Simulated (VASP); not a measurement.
OSZICAR of a VASP run on Sr8Ti8O23:

File OSZICAR:
```
...
DAV:   1    -0.314853482149E+03    0.39916E-03   -0.15366E-01   312   0.113E+00    0.118E-01
RMM:   2    -0.314853775805E+03   -0.29366E-03   -0.40460E-03   317   0.211E-01    0.116E-01
RMM:   3    -0.314853837648E+03   -0.61843E-04   -0.87777E-04   414   0.893E-02    0.667E-02
RMM:   4    -0.314853832429E+03    0.52191E-05   -0.21957E-04   421   0.436E-02    0.460E-02
RMM:   5    -0.314853830644E+03    0.17852E-05   -0.10300E-04   390   0.291E-02    0.110E-02
RMM:   6    -0.314853834446E+03   -0.38017E-05   -0.48188E-05   262   0.177E-02
  30 F= -.31485383E+03 E0= -.31485383E+03  d E =-.700450E-02
       N       E                     dE             d eps       ncg     rms          rms(c)
DAV:   1    -0.314852297352E+03    0.15333E-02   -0.23342E+00   300   0.436E+00    0.472E-01
RMM:   2    -0.314855951960E+03   -0.36546E-02   -0.56511E-02   300   0.824E-01    0.497E-01
RMM:   3    -0.314857073079E+03   -0.11211E-02   -0.14521E-02   380   0.364E-01    0.281E-01
RMM:   4    -0.314856911093E+03    0.16199E-03   -0.28482E-03   428   0.164E-01    0.205E-01
RMM:   5    -0.314856818781E+03    0.92311E-04   -0.12125E-03   407   0.105E-01    0.520E-02
RMM:   6    -0.314856863973E+03   -0.45192E-04   -0.61342E-04   452   0.610E-02    0.346E-02
RMM:   7    -0.314856879331E+03   -0.15358E-04   -0.24924E-04   438   0.367E-02    0.220E-02
RMM:   8    -0.314856897008E+03   -0.17677E-04   -0.22428E-04   331   0.270E-02    0.112E-02
RMM:   9    -0.314856905527E+03   -0.85185E-05   -0.10414E-04   297   0.220E-02    0.607E-03
RMM:  10    -0.314856916413E+03   -0.10886E-04   -0.12288E-04   284   0.198E-02    0.520E-03
RMM:  11    -0.314856921928E+03   -0.55154E-05   -0.65057E-05   273   0.177E-02
  31 F= -.31485692E+03 E0= -.31485692E+03  d E =-.308748E-02
       N       E                     dE             d eps       ncg     rms          rms(c)
DAV:   1    -0.314856957071E+03   -0.40659E-04   -0.36782E-04   348   0.187E-02    0.150E-02
RMM:   2    -0.314856957341E+03   -0.26978E-06   -0.43941E-06   172   0.619E-03    0.905E-03
RMM:   3    -0.314856957468E+03   -0.12686E-06   -0.17254E-06   161   0.408E-03    0.302E-03
RMM:   4    -0.314856957452E+03    0.15949E-07   -0.57216E-07   124   0.299E-03
  32 F= -.31485696E+03 E0= -.31485696E+03  d E =-.312301E-02
       N       E                     dE             d eps       ncg     rms          rms(c)
DAV:   1    -0.314856972893E+03   -0.15425E-04   -0.83630E-01   300   0.262E+00    0.294E-01
RMM:   2    -0.314858373587E+03   -0.14007E-02   -0.21807E-02   300   0.517E-01    0.370E-01
RMM:   3    -0.314858777269E+03   -0.40368E-03   -0.53332E-03   348   0.224E-01    0.220E-01
RMM:   4    -0.314858681753E+03    0.95516E-04   -0.11045E-03   393   0.993E-02    0.170E-01
RMM:   5    -0.314858638702E+03    0.43051E-04   -0.47773E-04   384   0.655E-02    0.553E-02
RMM:   6    -0.314858644763E+03   -0.60611E-05   -0.17530E-04   425   0.329E-02    0.376E-02
RMM:   7    -0.314858644709E+03    0.53948E-07   -0.70278E-05   315   0.198E-02
  33 F= -.31485864E+03 E0= -.31485864E+03  d E =-.168726E-02
       N       E                     dE             d eps       ncg     rms          rms(c)
DAV:   1    -0.314858654731E+03   -0.99681E-05   -0.29942E-04   339   0.412E-02    0.139E-02
RMM:   2    -0.314858655252E+03   -0.52068E-06   -0.12010E-05   181   0.110E-02    0.677E-03
RMM:   3    -0.314858655466E+03   -0.21457E-06   -0.47443E-06   171   0.748E-03    0.725E-03
RMM:   4    -0.314858655562E+03   -0.95864E-07   -0.23333E-06   165   0.463E-03
  34 F= -.31485866E+03 E0= -.31485866E+03  d E =-.169811E-02
       N       E                     dE             d eps       ncg     rms          rms(c)
DAV:   1    -0.314858784161E+03   -0.12869E-03   -0.50161E-01   300   0.204E+00    0.195E-01
RMM:   2    -0.314859682256E+03   -0.89810E-03   -0.11863E-02   300   0.379E-01    0.202E-01
RMM:   3    -0.314859918964E+03   -0.23671E-03   -0.28799E-03   353   0.166E-01    0.113E-01
RMM:   4    -0.314859900153E+03    0.18811E-04   -0.58646E-04   425   0.719E-02    0.865E-02
RMM:   5    -0.314859884442E+03    0.15711E-04   -0.20999E-04   402   0.435E-02    0.230E-02
RMM:   6    -0.314859891892E+03   -0.74499E-05   -0.95795E-05   339   0.238E-02
  35 F= -.31485989E+03 E0= -.31485989E+03  d E =-.123633E-02
       N       E                     dE             d eps       ncg     rms          rms(c)
DAV:   1    -0.314859699739E+03    0.18470E-03   -0.14609E-01   312   0.111E+00    0.108E-01
RMM:   2    -0.314859979610E+03   -0.27987E-03   -0.36284E-03   302   0.207E-01    0.112E-01
RMM:   3    -0.314860057563E+03   -0.77953E-04   -0.92326E-04   406   0.915E-02    0.640E-02
RMM:   4    -0.314860054227E+03    0.33362E-05   -0.19078E-04   418   0.401E-02    0.498E-02
RMM:   5    -0.314860050424E+03    0.38026E-05   -0.81576E-05   384   0.260E-02
  36 F= -.31486005E+03 E0= -.31486005E+03  d E =-.139486E-02
       N       E                     dE             d eps       ncg     rms          rms(c)
DAV:   1    -0.314860058819E+03   -0.45920E-05   -0.41997E-01   300   0.187E+00    0.177E-01
RMM:   2    -0.314860766923E+03   -0.70810E-03   -0.92934E-03   300   0.326E-01    0.134E-01
RMM:   3    -0.314860950064E+03   -0.18314E-03   -0.22836E-03   392   0.143E-01    0.780E-02
RMM:   4    -0.314860949890E+03    0.17403E-06   -0.47615E-04   438   0.641E-02    0.483E-02
RMM:   5    -0.314860946366E+03    0.35242E-05   -0.17707E-04   429   0.375E-02    0.128E-02
RMM:   6    -0.314860954187E+03   -0.78213E-05   -0.94348E-05   317   0.219E-02
  37 F= -.31486095E+03 E0= -.31486095E+03  d E =-.903763E-03
       N       E                     dE             d eps       ncg     rms          rms(c)
DAV:   1    -0.314860611077E+03    0.33529E-03   -0.22441E-01   300   0.137E+00    0.130E-01
RMM:   2    -0.314861004829E+03   -0.39375E-03   -0.51113E-03   303   0.240E-01    0.988E-02
RMM:   3    -0.314861102717E+03   -0.97888E-04   -0.12264E-03   409   0.104E-01    0.586E-02
RMM:   4    -0.314861104049E+03   -0.13316E-05   -0.27431E-04   436   0.479E-02    0.359E-02
RMM:   5    -0.314861102982E+03    0.10672E-05   -0.10963E-04   405   0.287E-02    0.933E-03
RMM:   6    -0.314861107328E+03   -0.43460E-05   -0.53357E-05   268   0.174E-02
  38 F= -.31486111E+03 E0= -.31486111E+03  d E =-.105690E-02
       N       E                     dE             d eps       ncg     rms          rms(c)
DAV:   1    -0.314860770585E+03    0.33240E-03   -0.39132E-01   300   0.181E+00    0.161E-01
RMM:   2    -0.314861504191E+03   -0.73361E-03   -0.95127E-03   301   0.336E-01    0.204E-01
RMM:   3    -0.314861696253E+03   -0.19206E-03   -0.22913E-03   388   0.146E-01    0.116E-01
RMM:   4    -0.314861684327E+03    0.11926E-04   -0.45965E-04   438   0.625E-02    0.946E-02
RMM:   5    -0.314861672452E+03    0.11875E-04   -0.19254E-04   411   0.408E-02    0.345E-02
RMM:   6    -0.314861680252E+03   -0.77998E-05   -0.10018E-04   327   0.236E-02    0.225E-02
RMM:   7    -0.314861681329E+03   -0.10770E-05   -0.39819E-05   250   0.151E-02
  39 F= -.31486168E+03 E0= -.31486168E+03  d E =-.574001E-03
       N       E                     dE             d eps       ncg     rms          rms(c)
DAV:   1    -0.314861603017E+03    0.77235E-04   -0.47932E-02   312   0.633E-01    0.592E-02
RMM:   2    -0.314861703913E+03   -0.10090E-03   -0.12512E-03   313   0.118E-01    0.729E-02
RMM:   3    -0.314861729560E+03   -0.25647E-04   -0.29890E-04   404   0.505E-02    0.432E-02
RMM:   4    -0.314861729071E+03    0.48885E-06   -0.71191E-05   335   0.230E-02
  40 F= -.31486173E+03 E0= -.31486173E+03  d E =-.621744E-03
       N       E                     dE             d eps       ncg     rms          rms(c)
DAV:   1    -0.314861508947E+03    0.22061E-03   -0.34446E-01   312   0.168E+00    0.143E-01
RMM:   2    -0.314862118483E+03   -0.60954E-03   -0.79496E-03   300   0.303E-01    0.161E-01
RMM:   3    -0.314862278033E+03   -0.15955E-03   -0.19272E-03   376   0.134E-01    0.886E-02
RMM:   4    -0.314862270127E+03    0.79056E-05   -0.40002E-04   433   0.576E-02    0.693E-02
RMM:   5    -0.314862258335E+03    0.11792E-04   -0.15698E-04   401   0.355E-02    0.221E-02
RMM:   6    -0.314862264467E+03   -0.61316E-05   -0.76639E-05   284   0.195E-02
  41 F= -.31486226E+03 E0= -.31486226E+03  d E =-.535396E-03
       N       E                     dE             d eps       ncg     rms          rms(c)
DAV:   1    -0.314862126182E+03    0.13215E-03   -0.80485E-02   312   0.815E-01    0.732E-02
RMM:   2    -0.314862284147E+03   -0.15796E-03   -0.19830E-03   310   0.149E-01    0.802E-02
RMM:   3    -0.314862325387E+03   -0.41241E-04   -0.47907E-04   393   0.645E-02    0.445E-02
RMM:   4    -0.314862325484E+03   -0.97160E-07   -0.11355E-04   366   0.292E-02    0.364E-02
RMM:   5    -0.314862323080E+03    0.24039E-05   -0.46282E-05   268   0.185E-02
  42 F= -.31486232E+03 E0= -.31486232E+03  d E =-.594009E-03
       N       E                     dE             d eps       ncg     rms          rms(c)
DAV:   1    -0.314862079304E+03    0.24618E-03   -0.31012E-01   300   0.160E+00    0.136E-01
RMM:   2    -0.314862619961E+03   -0.54066E-03   -0.67660E-03   300   0.276E-01    0.110E-01
RMM:   3    -0.314862757783E+03   -0.13782E-03   -0.16460E-03   380   0.121E-01    0.621E-02
RMM:   4    -0.314862759803E+03   -0.20206E-05   -0.35536E-04   428   0.542E-02    0.434E-02
RMM:   5    -0.314862755275E+03    0.45281E-05   -0.12987E-04   407   0.314E-02    0.125E-02
RMM:   6    -0.314862760106E+03   -0.48312E-05   -0.65684E-05   268   0.176E-02
  43 F= -.31486276E+03 E0= -.31486276E+03  d E =-.437026E-03
```

Task: Which electronic solver shows in the log?

Result: It is blocked Davidson (ALGO = Normal, or the opening steps of other solvers) and then RMM-DIIS (ALGO = Fast or VeryFast). The INCAR had ALGO = Fast.

Task: Can the final energy be trusted as converged?

Result: The run converged. It stopped with EDIFF = 1E-5, NELM = 100, NSW = 60 and EDIFFG = -0.03 after 43 ionic steps (PBE GGA, plane waves, VASP's PBE PAW potentials (set 64)).  The cell is charged, with a uniform compensating background. The supercell is sampled at Γ alone, which is coarse: total energies, pressure and levels can be off, energies of defects by several tenths of an eV.

The cell is a 2×2×2 supercell of cubic perovskite SrTiO3 with one oxygen atom removed (an oxygen vacancy), charge +2, relaxed at fixed cell. The run is not spin-polarised, so no state with unpaired spins was tried.
